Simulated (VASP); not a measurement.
VASP input:

POSCAR:
```
ErGe2
1
   -2.2199900000     3.8451350000     0.0000000000
    4.4399800000     0.0000000000     0.0000000000
    0.0000000000     0.0000000000     4.8074410000
Er Ge
1 2
Direct
  0.0000000000   0.0000000000   0.0000000000
  0.6666670000   0.3333330000   0.5000000000
  0.3333330000   0.6666670000   0.5000000000
```

**INCAR**
```
SYSTEM = ErGe2
PREC = Accurate
ENCUT = 400
EDIFF = 1E-6
NELM = 100
ALGO = Normal
LREAL = .FALSE.
LASPH = .TRUE.
ISMEAR = 1
SIGMA = 0.1
GGA = PE
LMAXMIX = 6
LWAVE = .FALSE.
LCHARG = .FALSE.
ISIF = 2
```

**KPOINTS**
```
Automatic mesh
0
Gamma
6 6 5
0 0 0
```

POTCAR, in this order: Er_3 Ge_d (PBE.64 set). Program: vasp_std.

The resulting files:

### standard output
```
 -----------------------------------------------------------------------------
|                                                                             |
|     EEEEEEE  RRRRRR   RRRRRR   OOOOOOO  RRRRRR      ###     ###     ###     |
|     E        R     R  R     R  O     O  R     R     ###     ###     ###     |
|     E        R     R  R     R  O     O  R     R     ###     ###     ###     |
|     EEEEE    RRRRRR   RRRRRR   O     O  RRRRRR       #       #       #      |
|     E        R   R    R   R    O     O  R   R                               |
|     E        R    R   R    R   O     O  R    R      ###     ###     ###     |
|     EEEEEEE  R     R  R     R  OOOOOOO  R     R     ###     ###     ###     |
|                                                                             |
|     ERROR: the triple product of the basis vectors is negative exchange     |
|     two basis vectors                                                       |
|                                                                             |
|       ---->  I REFUSE TO CONTINUE WITH THIS SICK JOB ... BYE!!! <----       |
|                                                                             |
 -----------------------------------------------------------------------------
```

Problem. From input and log, find the fault in this run and mend it.

Solution. The cause: the lattice vectors form a left-handed set. VASP stops with an error: ERROR: the triple product of the basis vectors is negative exchange two basis vectors ----> I REFUSE TO CONTINUE WITH THIS SICK JOB ... BYE!!! <---- To mend it, correct POSCAR.
### POSCAR
```
ErGe2
1
    4.4399800000     0.0000000000     0.0000000000
   -2.2199900000     3.8451350000     0.0000000000
    0.0000000000     0.0000000000     4.8074410000
Er Ge
1 2
Direct
  0.0000000000   0.0000000000   0.0000000000
  0.3333330000   0.6666670000   0.5000000000
  0.6666670000   0.3333330000   0.5000000000
```
The mended run (PBE GGA, plane waves, VASP's PBE PAW potentials (set 64)) converges, and its OSZICAR ends with
```
   1 F= -.13792923E+02 E0= -.13792084E+02  d E =-.251760E-02
```

The structure was generated: ErGe2 was put into the AlB2 type (P6/mmm), which need not be its known phase. The cell was not relaxed at this level. The 4f electrons are frozen in the core of the lanthanide potential, so 4f levels and their magnetism are missing.
